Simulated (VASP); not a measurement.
**SnPbS₂ (space group R-3m): computed properties**

Calculation: PBEsol GGA, VASP's PBE PAW potentials (set 64) (plane waves; VASP).

```
Quantity                                                                                              Value
-----------------------------------------------  ----------------------------------------------------------
space group                                                                                      R-3m (166)
cell                                             a = b = 4.111 Å, c = 20.153 Å, α = β = 90.00°, γ = 120.00°
volume per atom                                                                               24.58 Å³/atom
band gap (over mesh and band path)                                                                  0.07 eV
smallest direct gap (over mesh and band path)                                                       0.07 eV
band-edge character without spin-orbit coupling                          direct, L-Γ at 0.91 to L-Γ at 0.91
band gap with spin-orbit coupling                                                                   0.30 eV
density                                                                                          6.59 g/cm³
```

```
PbSnS2
1.0
    2.05569     1.18685     6.71759
   -2.05569     1.18685     6.71759
    0.00000    -2.37371     6.71759
Sn Pb S
1 1 2
Direct
  0.50000   0.50000   0.50000
  0.00000   0.00000   0.00000
  0.24719   0.24719   0.24719
  0.75281   0.75281   0.75281
```

The path is coarsely sampled, so gaps can come out too large, direct ones too: the 0.07 eV gap without spin-orbit coupling lies at a general point of the path and may be smaller, or close altogether, between the sampled points. Unless said otherwise, spin-orbit coupling is left out, though it shifts the bands of the heavy elements here.

The structure comes from a computed database's SnPbS2 entry (R-3m); how it stands against other phases isn't given here. It was relaxed first, which changed the volume by -6 %. Symmetry was kept, so distortions that lower it aren't found.
